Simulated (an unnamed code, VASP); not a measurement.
# One calculation of Ti2FeO4, two programs

File INCAR:

```
ALGO     = Normal         # electronic algorithm
EDIFF    = 1E-6           # SCF threshold, eV
ENCUT    = 520            # plane-wave cutoff, eV
GGA      = RE             # functional
ISIF     = 2              # what is computed and relaxed
ISMEAR   = -5             # smearing method
LASPH    = T              # aspherical terms in the spheres
LCHARG   = F              # write CHGCAR
LREAL    = F              # projectors in reciprocal space
LWAVE    = F              # write WAVECAR
NBANDS   = 69             # bands
NELM     = 100            # most SCF steps
PREC     = Accurate       # precision mode
SIGMA    = 0.1            # smearing width, eV
```

The input KPOINTS:

```
k-points
0
Gamma
  5 5 5
```

File POSCAR:

```
Ti2FeO4
1.0
    0.0000000000      4.3253341000      4.3253341000
    4.3253341000      0.0000000000      4.3253341000
    4.3253341000      4.3253341000      0.0000000000
Fe Ti O
2 4 8
Direct
    0.0000000000      0.0000000000      0.0000000000
    0.2500000000      0.2500000000      0.2500000000
    0.6250000000      0.6250000000      0.6250000000
    0.1250000000      0.6250000000      0.6250000000
    0.6250000000      0.6250000000      0.1250000000
    0.6250000000      0.1250000000      0.6250000000
    0.3860000000      0.3860000000      0.3860000000
    0.4080000000      0.8640000000      0.8640000000
    0.3860000000      0.3860000000      0.8420000000
    0.8640000000      0.4080000000      0.8640000000
    0.8420000000      0.3860000000      0.3860000000
    0.8640000000      0.8640000000      0.8640000000
    0.3860000000      0.8420000000      0.3860000000
    0.8640000000      0.8640000000      0.4080000000
```

Input for the unnamed code:

```yaml
crystal:
  lattice:
    - [0.0, 4.3253341, 4.3253341]
    - [4.3253341, 0.0, 4.3253341]
    - [4.3253341, 4.3253341, 0.0]
  atoms:
    - { symbol: Fe, position: [0.0, 0.0, 0.0] }
    - { symbol: Fe, position: [0.25, 0.25, 0.25] }
    - { symbol: Ti, position: [0.625, 0.625, 0.625] }
    - { symbol: Ti, position: [0.125, 0.625, 0.625] }
    - { symbol: Ti, position: [0.625, 0.625, 0.125] }
    - { symbol: Ti, position: [0.625, 0.125, 0.625] }
    - { symbol: O, position: [0.386, 0.386, 0.386] }
    - { symbol: O, position: [0.408, 0.864, 0.864] }
    - { symbol: O, position: [0.386, 0.386, 0.842] }
    - { symbol: O, position: [0.864, 0.408, 0.864] }
    - { symbol: O, position: [0.842, 0.386, 0.386] }
    - { symbol: O, position: [0.864, 0.864, 0.864] }
    - { symbol: O, position: [0.386, 0.842, 0.386] }
    - { symbol: O, position: [0.864, 0.864, 0.408] }
  symmetry: { tolerance: 0.0003 }
kpoints:
  mp_grid: { grid: [5, 5, 5], shift: [0, 0, 0] }
  band_path:
    path:
      - [0.375, 0.375, 0.75]
      - [0.0, 0.0, 0.0]
      - [0.5, 0.5, 0.5]
      - [0.5, 0.25, 0.75]
      - [0.5, 0.0, 0.5]
    npoints: 13
magnetization:
  spin_polarized: false
scf:
  occupations: { method: tetrahedron }
  lower_state_search: "off"
  max_iter: 200
hamiltonian:
  pseudopotentials: { kind: paw }
  xc: revpbe
basis:
  ecutwfc: 420
  fft_grid_basis: typed
output:
  forces: true
  stress: true
  eigenvalues: true
  bader: true
  populations: true
  elf: true
  write_potential: true
  volumetric_format: npy
  dos:
    e_range: [-12, 8]
    de: 0.05
    projected: { site_lists: { Fe: [Fe], O: [O], Ti: [Ti] } }
checkpoint:
  read: saved_state
```

The cell was built by a generator and needn't be a form met in nature.

Alike in both runs: task single point; functional revPBE; k mesh 5 × 5 × 5; occupations tetrahedron; no spin polarisation.

|  | VASP | unnamed code |
| --- | --- | --- |
| version | VASP 6.6.1 | unnamed code |
| potentials or method | VASP PAW PBE potentials, release 64 (Fe, Ti_sv, O) | PAW plane waves |
| plane-wave cutoff (eV) | 520 | 420 |
| valence electrons in the cell | 112 | 128 |

```csv
,VASP,unnamed code,unnamed code less VASP
pressure (GPa),-8.5,-9.0,-0.53
rms of the force components (eV/Å),0.160,0.158,-0.0016
```

Atom by atom the forces differ by 0.002 eV/Å (rms over components). The two sets of potentials don't hold the same shells in valence. The unnamed code warned: «band_table_not_solved_further».

Caveats: the PAW data sets were made with another functional, which shifts forces and pressure a little (VASP); the run has no spin polarisation; semilocal functionals often make such compounds metallic where correlation or magnetic order opens a gap, which also shifts bond lengths; tetrahedron occupations give inexact forces and stress in metals. With open d or f shells a metallic result of revPBE can be an artefact of self-interaction; +U or a hybrid may open a gap. Spin polarisation is off, so any magnetic state and its effect on volume and gap are missing.
